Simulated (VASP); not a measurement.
Computed with optB88-vdW, VASP's PBE PAW potentials (set 64) (plane waves; VASP 6.6.1).

VASP input:

### INCAR
```
! general
SYSTEM   = TlBr
PREC     = Accurate
ENCUT    = 520
LREAL    = .False.
LASPH    = .True.

! electronic loop
EDIFF    = 1E-6   ! SCF stop (eV)
NELM     = 100   ! most electronic steps
ALGO     = Normal
LMAXMIX  = 4   ! l cut-off of mixed one-centre charges

! smearing
ISMEAR   = 0   ! Gaussian
SIGMA    = 0.05   ! width (eV)

! functional
GGA      = BO
LUSE_VDW = .True.
AGGAC    = 0.0
PARAM1   = 0.1833333333
PARAM2   = 0.22

! ions
IBRION   = 2   ! conjugate gradients
NSW      = 60
ISIF     = 3
EDIFFG   = -0.01

! output
LWAVE    = .False.
LCHARG   = .False.
```

KPOINTS:
```
Automatic mesh
0
Gamma
6 6 6
0 0 0
```

### POSCAR
```
TlBr
1
    3.9900000000     0.0000000000     0.0000000000
    0.0000000000     3.9900000000     0.0000000000
    0.0000000000     0.0000000000     3.9900000000
Tl Br
1 1
Direct
  0.0000000000   0.0000000000   0.0000000000
  0.5000000000   0.5000000000   0.5000000000
```

POTCAR, in this order: Tl_d Br (PBE.64 set). Program: vasp_std.

Output of the run:

OSZICAR:
```
       N       E                     dE             d eps       ncg     rms          rms(c)
DAV:   1     0.994671671174E+02    0.99467E+02   -0.98363E+03   592   0.123E+03
DAV:   2     0.306799517791E+01   -0.96399E+02   -0.93709E+02   668   0.243E+02
DAV:   3    -0.111541646706E+01   -0.41834E+01   -0.41731E+01   632   0.441E+01
DAV:   4    -0.114129196968E+01   -0.25876E-01   -0.25872E-01   656   0.414E+00
DAV:   5    -0.114149991674E+01   -0.20795E-03   -0.20795E-03   644   0.381E-01    0.269E+00
DAV:   6    -0.872717848153E+00    0.26878E+00   -0.49523E-01   628   0.387E+00    0.153E+00
DAV:   7    -0.849271675620E+00    0.23446E-01   -0.14505E-01   590   0.189E+00    0.850E-01
DAV:   8    -0.850537701506E+00   -0.12660E-02   -0.17976E-02   584   0.101E+00    0.124E-01
DAV:   9    -0.850337144022E+00    0.20056E-03   -0.13160E-03   682   0.219E-01    0.703E-02
DAV:  10    -0.850489861569E+00   -0.15272E-03   -0.39697E-04   566   0.133E-01    0.193E-02
DAV:  11    -0.850490114187E+00   -0.25262E-06   -0.38103E-05   608   0.468E-02    0.608E-03
DAV:  12    -0.850490934076E+00   -0.81989E-06   -0.28444E-06   608   0.121E-02
   1 F= -.85049093E+00 E0= -.85049093E+00  d E =-.850491E+00
```

OUTCAR:
```
------------------------ aborting loop because EDIFF is reached ----------------------------------------
  FORCE on cell =-STRESS in cart. coord.  units (eV):
  Direction    XX          YY          ZZ          XY          YZ          ZX
  --------------------------------------------------------------------------------------
  Total        0.0140456      0.0140456      0.0140456      0.0000000      0.0000000     -0.0000000
  in kB        0.3542689      0.3542689      0.3542689      0.0000000      0.0000000     -0.0000000
  external PRESSURE =       0.3542689 kB  Pullay stress =       0.0000000 kB
  volume of cell :       63.52
      direct lattice vectors                 reciprocal lattice vectors
     3.990000000  0.000000000  0.000000000     0.250626566  0.000000000  0.000000000
     0.000000000  3.990000000  0.000000000     0.000000000  0.250626566  0.000000000
     0.000000000  0.000000000  3.990000000     0.000000000  0.000000000  0.250626566
  FREE ENERGIE OF THE ION-ELECTRON SYSTEM (eV)
  ---------------------------------------------------
  free  energy   TOTEN  =        -0.8504909341 eV

  energy  without entropy=       -0.8504909341  energy(sigma->0) =       -0.85049093

 reached required accuracy - stopping structural energy minimisation
```
(Selected blocks of OUTCAR.)

**OUTCAR**
```
 val. band max:        2.0979120330   @ k =   0.5000   0.0000   0.0000

 cond. band min:       4.0085862810   @ k =   0.5000   0.0000   0.0000


 Fermi energy:         2.3252181053

 k-point     1 :       0.0000    0.0000    0.0000
  band No.  band energies     occupation
      1     -11.5604      2.00000
      2      -7.9654      2.00000
      3      -7.9654      2.00000
      4      -7.7929      2.00000
      5      -7.7929      2.00000
      6      -7.7929      2.00000
      7      -2.5941      2.00000
      8       0.8855      2.00000
      9       0.8855      2.00000
     10       0.8855      2.00000
     11       9.2308      0.00000
     12       9.2308      0.00000
     13       9.2475      0.00000
     14       9.2826      0.00000

 k-point     2 :       0.1667    0.0000    0.0000
  band No.  band energies     occupation
      1     -11.5058      2.00000
      2      -7.9630      2.00000
      3      -7.9330      2.00000
      4      -7.8076      2.00000
      5      -7.8076      2.00000
      6      -7.7915      2.00000
      7      -2.8018      2.00000
      8       0.9989      2.00000
      9       0.9989      2.00000
     10       1.0258      2.00000
     11       7.3027      0.00000
     12       8.8754      0.00000
     13       8.8754      0.00000
     14       9.4531      0.00000

 k-point     3 :       0.3333    0.0000    0.0000
  band No.  band energies     occupation
      1     -11.3915      2.00000
      2      -7.9580      2.00000
      3      -7.8704      2.00000
      4      -7.8367      2.00000
      5      -7.8367      2.00000
      6      -7.7889      2.00000
      7      -3.2101      2.00000
      8       1.2449      2.00000
      9       1.2449      2.00000
     10       1.5414      2.00000
     11       5.1644      0.00000
     12       8.1747      0.00000
     13       8.1747      0.00000
     14       9.9113      0.00000

 k-point     4 :       0.5000    0.0000    0.0000
  band No.  band energies     occupation
...
```

Unless said otherwise, spin-orbit coupling is left out, though it shifts the bands of the heavy elements here.

The compound is TlBr in the CsCl type structure. The cell was not relaxed at this level.
